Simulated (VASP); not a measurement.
VASP runs on CuI (space group P4/nmm) share one base input (PBEsol GGA, plane waves, VASP's PBE PAW potentials (set 64)) and change the settings named in each case.

File POSCAR:
```
CuI
13.102920
  0.3121594271   0.0000000000   0.0000000000
  0.0000000000   0.3121594271   0.0000000000
  0.0000000000   0.0000000000   0.5000000000
Cu I
2 2
Cartesian
  0.1560797135   0.1560797135   0.0000000000
  0.0000000000   0.0000000000   0.0000000000
  0.1560797135   0.0000000000   0.1284850000
  0.0000000000   0.1560797135   0.3715150000
```

**KPOINTS**
```
Automatic mesh
0
Gamma
4 4 3
0 0 0
```

**INCAR**
```
ALGO = Normal
EDIFF = 1E-6
ENCUT = 300
GGA = PS
ISIF = 2
ISMEAR = -1
LASPH = .TRUE.
LCHARG = .FALSE.
LMAXMIX = 4
LREAL = .FALSE.
LWAVE = .FALSE.
NELM = 100
PREC = Accurate
SIGMA = 0.05
SYSTEM = CuI
```

POTCAR, in this order: Cu I (PBE.64 set). Program: vasp_std.

| change | E (eV/atom) | P (GPa) | gap on the mesh (eV) |
|---|---|---|---|
| base run | -3.1476 | -1.92 | 1.50 |
| GGA removed, POTCAR Cu I (LDA.64 set) | -3.4519 | -3.73 | 1.44 |
| GGA_COMPAT = .FALSE., LNONCOLLINEAR = .TRUE., LSORBIT = .TRUE., MAGMOM = 0.0 0.0 0.0 0.0 0.0 0.0 0.0 0.0 0.0 0.0 0.0 0.0, program vasp_ncl | -3.2149 | -1.82 | 1.30 |
| KPOINTS 3×3×2 Γ-centred mesh | -3.1180 | -1.52 | 1.50 |
| LDAU = .TRUE., LDAUJ = 0 0, LDAUL = 2 -1, LDAUTYPE = 2, LDAUU = 7.0 0 | -2.2236 | -1.16 | 2.27 |
 Energies of different potentials or functionals have different zeros.

The structure comes from a computed database's CuI entry (P4/nmm); how it stands against other phases isn't given here. The cell was not relaxed at this level.
